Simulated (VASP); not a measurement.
# SmCd (P1) in VASP: single point with PBE

Aim: the single point of SmCd with PBE.

All numbers are computed with VASP 6.6.1; they aren't measurements. Logs are shortened: lines on timing, memory, paths and dates and some standing lists are left out, and cuts for length are marked.

## 1. The structure

The typed cell holds 2 atoms: a = 3.864 Å, b = 3.773 Å, c = 3.805 Å, α = 90.09°, β = 89.42°, γ = 89.99°.

The cell was built by a generator and needn't be a form met in nature.

## 2. Single point, PBE, collinear spin, typed start

Input file INCAR:

```
SYSTEM = SmCd
PREC = Accurate ; ENCUT = 520
EDIFF = 1E-6 ; ISMEAR = 1
SIGMA = 0.034 ; LREAL = .False.
LASPH = .True. ; NELM = 150
ALGO = Normal ; ISIF = 2
LWAVE = .False. ; LCHARG = .False.
ISPIN = 2 ; MAGMOM = 0 5
LORBIT = 11 ; LMAXMIX = 6
GGA = PE ; NBANDS = 25
```

Input file KPOINTS:

```
regular mesh
0
Gamma
  5 5 5
  0 0 0
```

Input file POSCAR:

```
SmCd
1.0
    3.8635200000      0.0004320000      0.0194590000
    0.0004320000      3.7730480000     -0.0030680000
    0.0194590000     -0.0030680000      3.8052870000
Cd Sm
1 1
Direct
    0.9429350000      0.9762640000      0.9658290000
    0.5019850000      0.4798360000      0.5612950000
```

Potentials or basis: VASP PAW PBE potentials, release 64 (Cd, Sm).

On the command line:

```sh
> cat potpaw_PBE.64/Cd/POTCAR potpaw_PBE.64/Sm/POTCAR > POTCAR
> mpirun -np 1 vasp_std > vasp.out
```

OUTCAR:

```text
SYSTEM = SmCd
   PREC = Accurate
   ENCUT = 520
   EDIFF = 1E-6
   ISMEAR = 1
   LREAL = .False.
   LASPH = .True.
   NELM = 150
   ISIF = 2
   ISPIN = 2
   LORBIT = 11
   GGA = PE

 ion  position               nearest neighbor table
   1  0.943  0.976  0.966-   2 2.97   2 2.99   2 3.23   2 3.25   2 3.39   2 3.40   2 3.66
   2  0.502  0.480  0.561-   1 2.97   1 2.99   1 3.23   1 3.25   1 3.39   1 3.40   1 3.66

  LATTYP: Found a triclinic cell.
 ALAT       =     3.8053379899
 B/A-ratio  =     1.4178253113
 C/A-ratio  =     0.9915148883
 COS(alpha) =     0.0013008571
 COS(beta)  =     0.0016187746
 COS(gamma) =     0.6980371664

  Lattice vectors:

 A1 = (   0.0194590000,  -0.0030680000,   3.8052870000)
 A2 = (  -3.8440610000,  -0.0035000000,   3.7858280000)
 A3 = (  -0.0004320000,  -3.7730480000,   0.0030680000)

Analysis of symmetry for initial positions (statically):
=====================================================================
 Subroutine PRICEL returns:
 Original cell was already a primitive cell.

 Routine SETGRP: Setting up the symmetry group for a
 triclinic supercell.

 Subroutine GETGRP returns: Found  1 space group operations
 (whereof  1 operations were pure point group operations)
 out of a pool of  2 trial point group operations.

The static configuration has the point symmetry C_1 .

Analysis of symmetry for dynamics (positions and initial velocities):
=====================================================================
 Subroutine PRICEL returns:
 Original cell was already a primitive cell.

 Routine SETGRP: Setting up the symmetry group for a
 triclinic supercell.

 Subroutine GETGRP returns: Found  1 space group operations
 (whereof  1 operations were pure point group operations)
 out of a pool of  2 trial point group operations.

The dynamic configuration has the point symmetry C_1 .

Analysis of structural, dynamic, and magnetic symmetry:
=====================================================================
 Subroutine PRICEL returns:
 Original cell was already a primitive cell.

 Routine SETGRP: Setting up the symmetry group for a
 triclinic supercell.

 Subroutine GETGRP returns: Found  1 space group operations
 (whereof  1 operations were pure point group operations)
 out of a pool of  2 trial point group operations.

The overall configuration has the point symmetry C_1 .

 Subroutine INISYM returns: Found  1 space group operations
 (whereof  1 operations are pure point group operations),
 and found     1 'primitive' translations

----------------------------------------------------------------------------------------

                                     Primitive cell

  volume of cell :      55.4691

  direct lattice vectors                    reciprocal lattice vectors
     3.863520000  0.000432000  0.019459000     0.258837995 -0.000030712 -0.001323638
     0.000432000  3.773048000 -0.003068000    -0.000030712  0.265037887  0.000213843
     0.019459000 -0.003068000  3.805287000    -0.001323638  0.000213843  0.262799209

  length of vectors
     3.863569027  3.773049272  3.805337990     0.258841381  0.265037975  0.262802629

  position of ions in fractional coordinates (direct lattice)
     0.942935000  0.976264000  0.965829000
     0.501985000  0.479836000  0.561295000

  ion indices of the primitive-cell ions
   primitive index   ion index
                 1           1
                 2           2

----------------------------------------------------------------------------------------

 KPOINTS: regular mesh

Automatic generation of k-mesh.
 Grid dimensions read from file:
 generate k-points for:    5    5    5

 Generating k-lattice:

  Cartesian coordinates                     Fractional coordinates (reciprocal lattice)
     0.051767599 -0.000006142 -0.000264728     0.200000000 -0.000000000  0.000000000
    -0.000006142  0.053007577  0.000042769     0.000000000  0.200000000  0.000000000
    -0.000264728  0.000042769  0.052559842     0.000000000  0.000000000  0.200000000

  Length of vectors
     0.051768276  0.053007595  0.052560526

  Shift w.r.t. Gamma in fractional coordinates (k-lattice)
     0.000000000  0.000000000  0.000000000

 Subroutine IBZKPT returns following result:
 ===========================================

 Found     63 irreducible k-points:

 Following reciprocal coordinates:
            Coordinates               Weight
  0.000000  0.000000  0.000000      1.000000
  0.200000  0.000000 -0.000000      2.000000
  0.400000 -0.000000  0.000000      2.000000
  0.000000  0.200000  0.000000      2.000000
  0.200000  0.200000 -0.000000      2.000000
  0.400000  0.200000 -0.000000      2.000000
[... 16 lines left out ...]
 -0.200000  0.200000  0.200000      2.000000
  0.000000  0.400000  0.200000      2.000000
 [... further k-points ...]
   k-points           NKPTS =     63   k-points in BZ     NKDIM =     63   number of bands    NBANDS=     25
   number of dos      NEDOS =    301   number of ions     NIONS =      2
   total plane-waves  NPLWV =  23520
   dimension x,y,z NGX =    30 NGY =   28 NGZ =   28
   dimension x,y,z NGXF=    60 NGYF=   56 NGZF=   56
   ions per type =               1   1
   NGX,Y,Z   is equivalent  to a cutoff of  12.91, 12.34, 12.23 a.u.
   NGXF,Y,Z  is equivalent  to a cutoff of  25.82, 24.67, 24.47 a.u.
 SYSTEM =  SmCd
   PREC   = accura    normal or accurate (medium, high low for compatibility)
   ISTART =      0    job   : 0-new  1-cont  2-samecut
   ICHARG =      2    charge: 1-file 2-atom 10-const
   ISPIN  =      2    spin polarized calculation?
   LNONCOLLINEAR =      F non collinear calculations
   LSORBIT =      F    spin-orbit coupling
   LASPH  =      T    aspherical Exc in radial PAW
   ENCUT  =  520.0 eV  38.22 Ry    6.18 a.u.   7.18  7.02  7.08*2*pi/ulx,y,z
   NELM   =    150;   NELMIN=  2; NELMDL= -5     # of ELM steps
   EDIFF  = 0.1E-05   stopping-criterion for ELM
   LREAL  =      F    real-space projection
   EDIFFG = 0.1E-04   stopping-criterion for IOM
   NSW    =      0    number of steps for IOM
   IBRION =     -1    ionic relax: 0-MD 1-quasi-New 2-CG
   NFREE  =      0    steps in history (QN), initial steepest desc. (CG)
   ISIF   =      2    stress and relaxation
   ISYM   =      2    0-nonsym 1-usesym 2-fastsym
   POTIM  = 0.5000    time-step for ionic-motion
   TEBEG  =    0.0;   TEEND  =   0.0 temperature during run
   PSTRESS=    0.0 pullay stress
   NELECT =      28.0000    total number of electrons
   NUPDOWN=      -1.0000    fix difference up-down
   EMIN   =  10.00;   EMAX   =-10.00  energy-range for DOS
   EFERMI =   0.00;   METHOD = LEGACY
   ISMEAR =     1;   SIGMA  =   0.03  broadening in eV -4-tet -1-fermi 0-gaus
   EFERMI_NEDOS =   21; number of points for ismear=-14 and -15
   IALGO  =     38    algorithm
   IMIX   =      4    mixing-type and parameters
     AMIX     =   0.40;   BMIX     =  1.00
     AMIX_MAG =   1.60;   BMIX_MAG =  1.00
  volume/ion in A,a.u.               =      27.73       187.16
  Fermi-wavevector in a.u.,A,eV,Ry     =   1.303498  2.463254 23.117754  1.699107
  Thomas-Fermi vector in A             =   2.434496
   LORBIT       =     11    0 simple, 1 ext, 2 COOP (PROOUT), +10 PAW based schemes
   GGA     = PE    functional components
   LHFCALC =     F    Hartree Fock is set to
   AEXX    =    0.0000 exact exchange contribution
   IVDW    =     0    specifies the selected vdW correction
   LEPSILON=     F    determine dielectric tensor
   LRPA    =     F    only Hartree local field effects (RPA)
 spin polarized calculation
 Methfessel and Paxton  Order N= 1 SIGMA  =   0.03
  energy-cutoff  :      520.00
  volume of cell :       55.47
 maximum number of plane-waves:      1505
 NGX is ok and might be reduce to    30
   NGX = 15   NGY = 15   NGZ = 15

 number of electron      28.0000000 magnetization       5.9198813

 Free energy of the ion-electron system (eV)
  ---------------------------------------------------
  ext. energy  EPLUGINS =         0.00000000
  ---------------------------------------------------
  free energy    TOTEN  =       -10.48319461 eV

  energy without entropy =      -10.48332723  energy(sigma->0) =      -10.48323882

 E-fermi :   2.9019     XC(G=0): -10.2495

 val. band max:        2.9014940769   @ k =  -0.2000  -0.2000   0.4000
 cond. band min:       2.9046036480   @ k =   0.2000   0.2000   0.4000
 fundamental gap:      0.0031095711
 Fermi energy:         2.9018605575

 spin component 1

 k-point     1 :       0.0000    0.0000    0.0000
  band No.  band energies     occupation
      1     -37.1348      1.00000
      2     -16.6558      1.00000
      3     -16.6278      1.00000
      4     -16.5978      1.00000
      5      -5.9739      1.00000
      6      -5.9188      1.00000
[... 17 lines left out ...]
     24       8.2847      0.00000
     25       8.4314      0.00000
[... 621 lines left out ...]
      3     -16.6999      1.00000
      4     -16.6031      1.00000
      5      -5.8586      1.00000
      6      -5.8152      1.00000
[... 17 lines left out ...]
     24       9.7290      0.00000
     25      11.1073      0.00000

 [... further k-points ...]

 spin component 2

 k-point     1 :       0.0000    0.0000    0.0000
  band No.  band energies     occupation
      1     -34.5490      1.00000
      2     -14.7588      1.00000
      3     -14.7290      1.00000
      4     -14.6842      1.00000
      5      -5.9570      1.00000
      6      -5.9015      1.00000
[... 17 lines left out ...]
     24       9.0954      0.00000
     25       9.1408      0.00000
[... 621 lines left out ...]
      3     -14.8018      1.00000
      4     -14.6975      1.00000
      5      -5.8446      1.00000
      6      -5.7969      1.00000
[... 17 lines left out ...]
     24      10.4259      0.00000
     25      11.7116      0.00000

 [... further k-points ...]

------------------------ aborting loop because EDIFF is reached ----------------------------------------

  FORCE on cell =-STRESS in cart. coord.  units (eV):
  Direction    XX          YY          ZZ          XY          YZ          ZX
  --------------------------------------------------------------------------------------
  -------------------------------------------------------------------------------------
  Total        1.7311018      2.1951776      1.3374539      0.0394763      0.0779658      0.6949207
  in kB       50.0013540     63.4057743     38.6311789      1.1402395      2.2519745     20.0721723
  external PRESSURE =      50.6794358 kB  Pullay stress =       0.0000000 kB

 VOLUME and BASIS-vectors are now :
 -----------------------------------------------------------------------------
  energy-cutoff  :      520.00
  volume of cell :       55.47
      direct lattice vectors                 reciprocal lattice vectors
     3.863520000  0.000432000  0.019459000     0.258837995 -0.000030712 -0.001323638
     0.000432000  3.773048000 -0.003068000    -0.000030712  0.265037887  0.000213843
     0.019459000 -0.003068000  3.805287000    -0.001323638  0.000213843  0.262799209

 POSITION                                       TOTAL-FORCE (eV/Angst)
 -----------------------------------------------------------------------------------
      3.66226      3.68094      3.69061         0.842770      0.061568      1.189591
      1.95056      1.80894      2.14418        -0.842770     -0.061568     -1.189591
 -----------------------------------------------------------------------------------
    total drift:                               -0.001255      0.000489      0.000248

  FREE ENERGIE OF THE ION-ELECTRON SYSTEM (eV)
  ---------------------------------------------------
  free  energy   TOTEN  =       -10.4831946090 eV

  energy  without entropy=      -10.4833272299  energy(sigma->0) =      -10.48323882

 total charge

# of ion       s       p       d       f       tot
--------------------------------------------------
    1        0.644   0.322   9.438   0.000  10.405
    2        2.058   5.652   0.403   5.528  13.641
--------------------------------------------------
tot          2.702   5.974   9.842   5.528  24.046

 magnetization (x)

# of ion       s       p       d       f       tot
--------------------------------------------------
    1       -0.012   0.013   0.007   0.000   0.009
    2       -0.013  -0.089   0.093   5.504   5.494
--------------------------------------------------
tot         -0.025  -0.076   0.100   5.504   5.503
```

It took 11 min on 1 thread of Intel Xeon Platinum 8488C (Sapphire Rapids), shared host; peak memory 0.31 GiB.

What came out:

| Property | Result |
| --- | --- |
| Free energy | -10.4832 eV |
| Pressure | 5.1 GPa |
| Largest force | 1.459 eV/Å |
| Band gap on the k mesh | none (metal or under the smearing width) |
| Net moment | 5.92 μB per cell |
| Site moments | Cd +0.01; Sm +5.49 μB |
| Valence electrons inside the program's atomic spheres | Cd 10.40; Sm 13.64 |

Forces in eV/Å, atoms in the order of the input:
```
Cd   0.843  0.062  1.190
Sm  -0.843 -0.062 -1.190
```

Caveat: the magnetic or orbital state may not be the lowest; spin-orbit coupling is left out, which moves the levels of the heavy elements; without U or exact exchange the f levels are misplaced, which can shift volumes; forces of over 1 eV/Å show positions far from the minimum, so gaps and moduli don't describe the material at rest.
